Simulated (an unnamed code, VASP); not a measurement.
**Two plane-wave programs on TiSe**

```
Se Ti
1.0
     4.20603    0.00000    0.00000
     0.00000    4.20603    0.00000
     0.00000    0.00000    6.02406
Se Ti
2 2
Cartesian
  0.0000 2.1030 4.5816
  2.1030 0.0000 1.4424
  0.0000 0.0000 0.0000
  2.1030 2.1030 0.0000
```

Change from the starting cell: volume scaled by 1.02.

Alike in both runs: task single point; functional PBEsol; k mesh 7 × 7 × 5; occupations fermi-dirac, width 0.05 eV; no spin polarisation.

|  | VASP | unnamed code |
| --- | --- | --- |
| version | VASP 6.6.1 | unnamed code |
| potentials or method | VASP PAW PBE potentials, release 64 (Se, Ti_sv) | unnamed-code PAW |
| plane-wave cutoff (eV) | 520 | 420 |
| valence electrons in the cell | 36 | 56 |

The unnamed code gave:

```
gap on the k mesh at the Fermi level (eV)       : none
pressure (GPa)                                  : -4.0
largest component of the traceless stress (GPa) : 0.87
rms of the force components (eV/Å)              : 0.227
```

What did VASP give for the same quantities?

gap on the k mesh at the Fermi level (eV): none; pressure (GPa): -3.9; largest component of the traceless stress (GPa): 0.84; rms of the force components (eV/Å): 0.216.

Atom by atom the forces differ by 0.011 eV/Å (rms over components). A gap of «none» marks a metal or a gap that the smearing closes. The two sets of potentials don't hold the same shells in valence.

Caveats: this functional lacks dispersion, which binds the layers, so the pressure and a relaxed spacing across them are unreliable; the PAW data sets were made with another functional, which shifts forces and pressure a little (VASP); the PAW data sets come from PBE, with cores solved anew for the run's functional, which leaves a small shift of forces and pressure (unnamed code).

Time and hardware:

|  | VASP | unnamed code |
| --- | --- | --- |
| wall time | not given | 6.2 s |
| run on | 1 core | 1 thread |
| processor | Intel Xeon 6975P-C (Granite Rapids) | Intel Xeon at 2.3 GHz |
| launch command | `mpirun -np 1 vasp_std > vasp.out` | `dft run input.yaml --threads 1 --pin off --max-ram 3584MiB --backend cpu --events-out ev --progress --plain --runs-dir out` |

Each run was timed once on a shared host, so it is rough. A run may also have computed things that aren't shown. The unnamed code was a development build.
